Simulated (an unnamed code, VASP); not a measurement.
# Ta (generalised stacking fault on (110) of Ta): VASP beside the unnamed code, part 2 of 2

Aim: how closely do two programs agree when they are given the same cell, functional and k mesh? Of the first pair: The cell is taken from a series of runs on this material, whose earlier steps may have relaxed, scaled, displaced or heated it; both programs get it as it stands.

VASP 6.6.1 and the unnamed code.

So far. Step 2 (VASP: single point, PBEsol): The run ends at a pressure of -6.05 GPa, with forces up to 0.36 eV/Å.

### Step 6. VASP: single point, PBE, start cell, pair 2

Level of this step: PBE; plane waves and PAW (Ta_pv) (VASP).

The same cell, functional, mesh and smearing now go to VASP, with its own data sets.

File INCAR:

```
SYSTEM = Ta
PREC = Accurate
ENCUT = 400
EDIFF = 1E-06
NELM = 120
ISMEAR = -1
SIGMA = 0.1
LREAL = .FALSE.
ALGO = Normal
GGA = PE
NBANDS = 81
LASPH = .TRUE.
LORBIT = 11
LWAVE = .FALSE.
LCHARG = .FALSE.
ISIF = 2
GGA_COMPAT = .FALSE.
KPAR = 2
```

File POSCAR:

```
Ta
1.0
    2.8752000000      0.0000000000      0.0000000000
   -0.9584000000      2.7107700000      0.0000000000
    1.6772000000      0.0000000000     28.1711300000
Ta
12
Direct
    0.8950000704      0.0000000000      0.1799998793
    0.3464983582      0.5000055335      0.2631488336
    0.7980961804      0.0000000000      0.3461208336
    0.2500199925      0.5000055335      0.4285403177
    0.7017827441      0.0000000000      0.5112295815
    0.1533555764      0.5000055335      0.5942507453
    0.6048563872      0.0000000000      0.6773890504
    0.0564292195      0.5000055335      0.7604102143
    0.5081919711      0.0000000000      0.8430994781
    0.9601157832      0.5000055335      0.9255189622
    0.4117136054      0.0000000000      0.0084909622
    0.8632118932      0.5000055335      0.0916399165
```

File KPOINTS:

```
Automatic mesh
0
Gamma
10 10 1
0 0 0
```

PAW data sets: Ta_pv (PBE family, release 64).

Run with:

```bash
$ mpirun -np 2 vasp_std
```

Numbers of over 12 decimals in the logs are rounded to 6 here.

The program printed:

```text
[banner, memory and clock lines left out]
running    2 mpi-ranks, on    1 nodes
[...]
LDA part: xc-table for (Slater+PW92), standard interpolation
 POSCAR, INCAR and KPOINTS ok, starting setup
[...]
entering main loop
       N       E                     dE             d eps       ncg     rms          rms(c)
DAV:   1     0.129224187503E+04    0.12922E+04   -0.63109E+04  8424   0.142E+03
DAV:   2    -0.773905115926E+02   -0.13696E+04   -0.13307E+04  9029   0.468E+02
DAV:   3    -0.145126229630E+03   -0.67736E+02   -0.63872E+02 10461   0.910E+01
DAV:   4    -0.147313481902E+03   -0.21873E+01   -0.21358E+01 10048   0.142E+01
[...]
DAV:  25    -0.141654656574E+03    0.18701E-05   -0.11690E-05  8280   0.150E-02    0.126E-02
DAV:  26    -0.141654655010E+03    0.15637E-05   -0.51536E-06  7312   0.111E-02    0.424E-03
DAV:  27    -0.141654655185E+03   -0.17461E-06   -0.17807E-06  5992   0.862E-03
   1 F= -.14165466E+03 E0= -.14140385E+03  d E =-.501604E+00
```

Parts of OUTCAR (step 6):

```text
  Total        0.9859528      1.5050439      2.3419270     -1.0741648      0.0434984      0.2474211
  in kB        7.1945183     10.9823365     17.0890897     -7.8382031      0.3174089      1.8054369
  external PRESSURE =      11.7553148 kB  Pullay stress =       0.0000000 kB

 POSITION                                       TOTAL-FORCE (eV/Angst)
 -----------------------------------------------------------------------------------
      2.87520      0.00000      5.07080         0.150468      0.128661     -0.010421
      0.95840      1.35540      7.41320        -0.026055     -0.058827      0.034180
      2.87520      0.00000      9.75061        -0.002976      0.014830     -0.156164
      0.95840      1.35540     12.07247         0.006925     -0.005088      0.040628
      2.87520      0.00000     14.40192        -0.006033     -0.000755      0.056291
      0.95840      1.35540     16.74071         0.006623      0.006023      0.020100
      2.87520      0.00000     19.08281        -0.006623     -0.006023     -0.020100
      0.95840      1.35540     21.42162         0.006033      0.000755     -0.056291
      2.87520      0.00000     23.75107        -0.006925      0.005088     -0.040628
      3.83360      1.35540     26.07292         0.002976     -0.014830      0.156164
      1.19800      0.00000      0.23920         0.026055      0.058827     -0.034180
      2.15640      1.35540      2.58160        -0.150468     -0.128661      0.010421
 -----------------------------------------------------------------------------------
    total drift:                               -0.000010     -0.000020      0.000065

  FREE ENERGIE OF THE ION-ELECTRON SYSTEM (eV)
  ---------------------------------------------------
  free  energy   TOTEN  =      -141.6546551846 eV

  energy  without entropy=     -141.1530507502  energy(sigma->0) =     -141.40385297

[... 1 part as in an earlier step ...]

[... 2 further parts left out ...]
[key lines of the parts left out:]
E-fermi :   5.3977
```

The run ends at a pressure of 1.18 GPa, with forces up to 0.20 eV/Å.

### Step 7. Side by side

What differs besides the data sets and the points named for the pairs above, as far as they apply: the data sets hold 156 valence electrons in the unnamed code (on its default PAW (the set named soft_2) files) and 132 in VASP. Total energies have different zeros and are not compared.

Forces on 7 of the 12 atoms, those with the largest forces and the largest differences (eV/Å; atoms numbered as in POSCAR):

```
atom        unnamed x, y, z           VASP x, y, z
 Ta1   0.151, 0.128, -0.008   0.150, 0.129, -0.010
 Ta2  -0.026, -0.059, 0.035  -0.026, -0.059, 0.034
 Ta3  -0.003, 0.015, -0.155  -0.003, 0.015, -0.156
 Ta8   0.006, 0.001, -0.056   0.006, 0.001, -0.056
Ta10   0.003, -0.015, 0.155   0.003, -0.015, 0.156
Ta11   0.026, 0.059, -0.035   0.026, 0.059, -0.034
Ta12  -0.151, -0.128, 0.008  -0.150, -0.129, 0.010
```

The forces differ by 0.7 meV/Å r.m.s., which is 1.0 % of the r.m.s. force of 0.064 eV/Å (both taken over all components).

### Step 8. The unnamed code: relaxation, PBE

The two programs are compared at the cell with which this relaxation starts, whose forces are those of its first step.

The structure compared here is the start of the unnamed-code relaxation; VASP solves that cell, so the two are compared at the walk's first step.

File input.yaml:

```yaml
crystal:
  lattice:
    - [2.8752, 0.0, 0.0]
    - [-0.9584, 2.71077, 0.0]
    - [1.9168, 0.0, 28.17113]
  atoms:
    - { symbol: Ta, position: [0.88036, 0.0, 0.17946] }
    - { symbol: Ta, position: [0.32484, 0.5, 0.26274] }
    - { symbol: Ta, position: [0.76946, 0.0, 0.3458] }
    - { symbol: Ta, position: [0.2144, 0.5, 0.42839] }
    - { symbol: Ta, position: [0.65922, 0.0, 0.51118] }
    - { symbol: Ta, position: [0.10384, 0.5, 0.59424] }
    - { symbol: Ta, position: [0.5484, 0.0, 0.6774] }
    - { symbol: Ta, position: [0.99302, 0.5, 0.76046] }
    - { symbol: Ta, position: [0.43784, 0.0, 0.84325] }
    - { symbol: Ta, position: [0.88278, 0.5, 0.92584] }
    - { symbol: Ta, position: [0.3274, 0.0, 0.0089] }
    - { symbol: Ta, position: [0.77188, 0.5, 0.09218] }
kpoints:
  mp_grid: { grid: [10, 10, 1] }
hamiltonian:
  xc: pbe
scf:
  occupations: { method: fermi_dirac, width: 0.1 }
output:
  forces: true
relax:
  f_tol: 0.05
  max_steps: 120
  constraints: [{ sites: [0, 1, 2, 3, 4, 5, 6, 7, 8, 9, 10, 11], fix: xy }]
```

Run with:

```bash
$ dft run input.yaml --threads 6 --pin off --max-ram 102400MiB --backend cuda --events-out ev --progress --plain --runs-dir out
```

The program printed:

```text
[...]
GPU FFT provider: cuFFT
GPU libraries: cuBLAS 13.8.2, cuFFT 12.4.0, cuSOLVER 12.3.4
Crystal: 12 atoms, lattice volume = 219.566 Å³
Basis set: ecut = 420 eV, 4299 PW (Γ), exchange–correlation on 40×40×384 points (8 copies of the dense FFT grid, shifted against one another)
Bands: 94, of which v1, the nominal top of the filled ones, is band 78 counted from 1 (77 counted from 0)
Symmetry: 2 space group operations
[...]
- { symbol: Ta, position: [0.214492, 0.5, 0.428252] }
    - { symbol: Ta, position: [0.659151, 0.0, 0.511284] }
    - { symbol: Ta, position: [0.103807, 0.5, 0.594290] }
    - { symbol: Ta, position: [0.548433, 0.0, 0.677350] }
    - { symbol: Ta, position: [0.993089, 0.5, 0.760356] }
    - { symbol: Ta, position: [0.437748, 0.0, 0.843388] }
    - { symbol: Ta, position: [0.882282, 0.5, 0.926587] }
    - { symbol: Ta, position: [0.327217, 0.0, 0.00917413] }
    - { symbol: Ta, position: [0.771969, 0.5, 0.092046] }
[key lines of the parts left out:]
SCF converged after 6 iterations
Free energy (F): -119186.965053 eV
Fermi energy:    18.344874 eV
```

Wall time 12 s (1 × NVIDIA H100 80GB HBM3 with 6 threads of AMD EPYC 7R13 (Zen 3), shared host); peak memory 1.1 GiB.

### Step 9. VASP: single point, PBE, start cell, pair 3

The same cell, functional, mesh and smearing now go to VASP, with its own data sets.

INCAR is that of step 6.

File POSCAR:

```
Ta
1.0
    2.8752000000      0.0000000000      0.0000000000
   -0.9584000000      2.7107700000      0.0000000000
    1.9168000000      0.0000000000     28.1711300000
Ta
12
Direct
    0.8803597868      0.0000000000      0.1794603198
    0.3248414351      0.5000055335      0.2627406142
    0.7694669449      0.0000000000      0.3457995828
    0.2144088752      0.5000055335      0.4283894540
    0.6592134099      0.0000000000      0.5111798852
    0.1038417805      0.5000055335      0.5942400961
    0.5484002003      0.0000000000      0.6773996996
    0.9930285709      0.5000055335      0.7604599105
    0.4378331056      0.0000000000      0.8432503417
    0.8827750358      0.5000055335      0.9258402130
    0.3274005457      0.0000000000      0.0088991815
    0.7718821939      0.5000055335      0.0921794759
```

KPOINTS is that of step 6.

Run with:

```bash
$ mpirun -np 2 vasp_std
```

The program printed:

```text
[... set-up lines as in an earlier step ...]
 entering main loop
       N       E                     dE             d eps       ncg     rms          rms(c)
DAV:   1     0.129482261818E+04    0.12948E+04   -0.62922E+04  8448   0.142E+03
DAV:   2    -0.753809266420E+02   -0.13702E+04   -0.13311E+04  8960   0.468E+02
DAV:   3    -0.145166717795E+03   -0.69786E+02   -0.65772E+02 10550   0.914E+01
DAV:   4    -0.147350021536E+03   -0.21833E+01   -0.21318E+01  9992   0.141E+01
[...]
DAV:  23    -0.141702034047E+03   -0.28610E-04   -0.27247E-04 10040   0.537E-02    0.275E-02
DAV:  24    -0.141702030194E+03    0.38526E-05   -0.15141E-05  9872   0.163E-02    0.244E-02
DAV:  25    -0.141702031016E+03   -0.82144E-06   -0.80365E-07  5864   0.325E-03
   1 F= -.14170203E+03 E0= -.14145177E+03  d E =-.500519E+00
```

Parts of OUTCAR (step 9):

```text
  Total        0.9626435      1.5482609      1.9639893     -0.9026095      0.0624216      0.5112144
  in kB        7.0244293     11.2976922     14.3312705     -6.5863603      0.4554919      3.7303419
  external PRESSURE =      10.8844640 kB  Pullay stress =       0.0000000 kB

 POSITION                                       TOTAL-FORCE (eV/Angst)
 -----------------------------------------------------------------------------------
      2.87520      0.00000      5.05560         0.314902      0.231334      0.087338
      0.95840      1.35540      7.40170        -0.055451     -0.100186     -0.003912
      2.87520      0.00000      9.74157         0.001425      0.026242     -0.139713
      0.95840      1.35540     12.06821         0.008032     -0.008661      0.032513
      2.87520      0.00000     14.40051        -0.005329      0.000006      0.045437
      0.95840      1.35540     16.74041         0.006746      0.004958      0.014498
      2.87520      0.00000     19.08311        -0.006746     -0.004958     -0.014498
      3.83360      1.35540     21.42301         0.005329     -0.000006     -0.045437
      2.87520      0.00000     23.75531        -0.008032      0.008661     -0.032513
      3.83360      1.35540     26.08196        -0.001425     -0.026242      0.139713
      0.95840      0.00000      0.25070         0.055451      0.100186      0.003912
      1.91680      1.35540      2.59680        -0.314902     -0.231334     -0.087338
 -----------------------------------------------------------------------------------
    total drift:                                0.000005     -0.000004      0.000007

  FREE ENERGIE OF THE ION-ELECTRON SYSTEM (eV)
  ---------------------------------------------------
  free  energy   TOTEN  =      -141.7020310157 eV

  energy  without entropy=     -141.2015122453  energy(sigma->0) =     -141.45177163

[... 1 part as in an earlier step ...]

[... 2 further parts left out ...]
[key lines of the parts left out:]
E-fermi :   5.3940
```

The run ends at a pressure of 1.09 GPa, with forces up to 0.40 eV/Å.

### Step 10. Differences

What differs besides the data sets and the points named for the pairs above, as far as they apply: the data sets hold 156 valence electrons in the unnamed code (on its default PAW (the set named soft_2) files) and 132 in VASP. Total energies have different zeros and are not compared.

Forces on 7 of the 12 atoms, those with the largest forces and the largest differences (eV/Å; atoms numbered as in POSCAR):

| atom | unnamed code x, y, z | VASP x, y, z |
| --- | --- | --- |
| Ta1 | 0.316, 0.231, 0.089 | 0.315, 0.231, 0.087 |
| Ta2 | -0.056, -0.101, -0.001 | -0.055, -0.100, -0.004 |
| Ta3 | 0.001, 0.026, -0.136 | 0.001, 0.026, -0.140 |
| Ta8 | 0.005, 0.000, -0.045 | 0.005, 0.000, -0.045 |
| Ta10 | -0.001, -0.026, 0.136 | -0.001, -0.026, 0.140 |
| Ta11 | 0.056, 0.101, 0.001 | 0.055, 0.100, 0.004 |
| Ta12 | -0.316, -0.231, -0.089 | -0.315, -0.231, -0.087 |

The forces differ by 1.3 meV/Å r.m.s., which is 1.2 % of the r.m.s. force of 0.105 eV/Å (both taken over all components). VASP's last cycles still show a density residual of 2e-03, so its state may not be settled.

### Step 11. What came out

| Property | Result |
| --- | --- |
| r.m.s. force difference (single point, PBEsol) | 0.25 meV/Å |
| r.m.s. force difference (single point, PBE, start cell, pair 2) | 0.67 meV/Å |
| r.m.s. force difference (single point, PBE, start cell, pair 3) | 1.3 meV/Å |

What this shows: The r.m.s. force difference is 1.3 meV/Å (single point, PBE, start cell, pair 3), within the 12 meV/Å picked in this series as the mark of a large difference. The data sets hold unlike numbers of valence electrons (156 in the unnamed code and 132 in VASP), so part of the differences may come from the potentials. 3 further pairs of this series are not shown here. Such differences can come from data sets, numerical settings and the points named under the comparisons, not from the functional's error against experiment.

[Lines on the potential files, build, host, timing and source positions are cut from VASP's logs without a mark.]

[Logs are printed without paths, hosts, clocks, repeated set-up lines and the standing remarks that a program may print on its own settings, such as how far it seeks lower states.]

[Hosts, paths, dates, database ids (printed as entryN), source tags and the programs' standing remarks are cut or masked in the printed files.]

[VASP runs that did not converge can be left out without a line of their own.]
